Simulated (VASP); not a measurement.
Elastic constants (GPa) of a crystal from PBEsol GGA, VASP's PBE PAW potentials (set 64) run with VASP:

```csv
,xx,yy,zz,yz,xz,xy
xx,65.6,42.0,42.0,0.0,0.0,0.0
yy,42.0,65.6,42.0,0.0,0.0,0.0
zz,42.0,42.0,65.6,0.0,0.0,0.0
yz,0.0,0.0,0.0,3.3,0.0,0.0
xz,0.0,0.0,0.0,0.0,3.3,0.0
xy,0.0,0.0,0.0,0.0,0.0,3.3
```

Finite-difference elastic constants of metals are sensitive to mesh and smearing; shear constants can be off by tens of GPa.

Q: Work out the Voigt, Reuss and Hill moduli, Young's modulus and Poisson's ratio.

A: All eigenvalues are positive (smallest 3.3 GPa), so the crystal is stable. K_V = (C11+C22+C33+2(C12+C13+C23))/9 = (196.8 + 2×126.0)/9 = 49.9 GPa; G_V = (196.8 − 126.0 + 3×9.9)/15 = 6.7 GPa. From the compliances, K_R = 49.9 GPa and G_R = 4.6 GPa. Hill: K = 49.9 GPa, G = 5.7 GPa, E = 9KG/(3K+G) = 16.4 GPa, ν = (3K−2G)/(2(3K+G)) = 0.445. K/G = 8.80, above Pugh's 1.75; universal anisotropy A^U = 2.23.

Q: With a density of 6.88 g/cm³, what are the mean sound speeds?

A: v_l = √((K+4G/3)/ρ) = 2.89 km/s and v_t = √(G/ρ) = 0.91 km/s. The crystal is InTe (space group Fm-3m), cubic.

The structure comes from a computed database's InTe entry (Fm-3m); how it stands against other phases isn't given here. It was relaxed first. The electron count is odd and the run is not spin-polarised, which forces a metal.
